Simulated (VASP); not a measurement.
Input for VASP

File POSCAR:
```
Be2C
1
    0.0000000000     2.1700000000     2.1700000000
    2.1700000000     0.0000000000     2.1700000000
    2.1700000000     2.1700000000     0.0000000000
Be C
2 1
Direct
  0.2500000000   0.2500000000   0.2500000000
  0.7500000000   0.7500000000   0.7500000000
  0.0000000000   0.0000000000   0.0000000000
```

**INCAR**
```
SYSTEM = Be2C
PREC = Accurate
ENCUT = 520
EDIFF = 1E-6
NELM = 100
ALGO = Normal
LREAL = .FALSE.
LASPH = .TRUE.
ISMEAR = 0
SIGMA = 0.05
GGA = PE
LWAVE = .FALSE.
LCHARG = .FALSE.
ISIF = 2
ICHARG = 11
```

File KPOINTS:
```
Automatic mesh
0
Gamma
7 7 7
0 0 0
```

POTCAR, in this order: Be C (PBE.64 set). Program: vasp_std.

What VASP printed:

File standard output:
```
 POSCAR found type information on POSCAR BeC
 POSCAR found :  2 types and       3 ions
 Reading from existing POTCAR
 Reading from existing POTCAR
 LDA part: xc-table for (Slater+PW92), standard interpolation
 WARNING: stress and forces are not correct
 POSCAR, INCAR and KPOINTS ok, starting setup
 WAVECAR not read
 WARNING: CHGCAR is incomplete

 -----------------------------------------------------------------------------
|                                                                             |
|     EEEEEEE  RRRRRR   RRRRRR   OOOOOOO  RRRRRR      ###     ###     ###     |
|     E        R     R  R     R  O     O  R     R     ###     ###     ###     |
|     E        R     R  R     R  O     O  R     R     ###     ###     ###     |
|     EEEEE    RRRRRR   RRRRRR   O     O  RRRRRR       #       #       #      |
|     E        R   R    R   R    O     O  R   R                               |
|     E        R    R   R    R   O     O  R    R      ###     ###     ###     |
|     EEEEEEE  R     R  R     R  OOOOOOO  R     R     ###     ###     ###     |
|                                                                             |
|     ICHARG>10                                                               |
|                                                                             |
|       ---->  I REFUSE TO CONTINUE WITH THIS SICK JOB ... BYE!!! <----       |
|                                                                             |
 -----------------------------------------------------------------------------
```

From input and log, find the fault in this run and mend it.

The cause: ICHARG = 11 asks for a fixed density, but there is no CHGCAR. VASP stops with an error: ERROR: charge density could not be read from file CHGCAR for ICHARG>10 ----> I REFUSE TO CONTINUE WITH THIS SICK JOB ... BYE!!! <---- To mend it, run self-consistently first and keep its CHGCAR, or remove ICHARG. The plain static run on this cell (PBE GGA, plane waves, VASP's PBE PAW potentials (set 64)) converges, and its OSZICAR ends with
```
   1 F= -.17453662E+02 E0= -.17453662E+02  d E =-.303463E-18
```

The compound is Be2C in the antifluorite structure. The cell was not relaxed at this level.
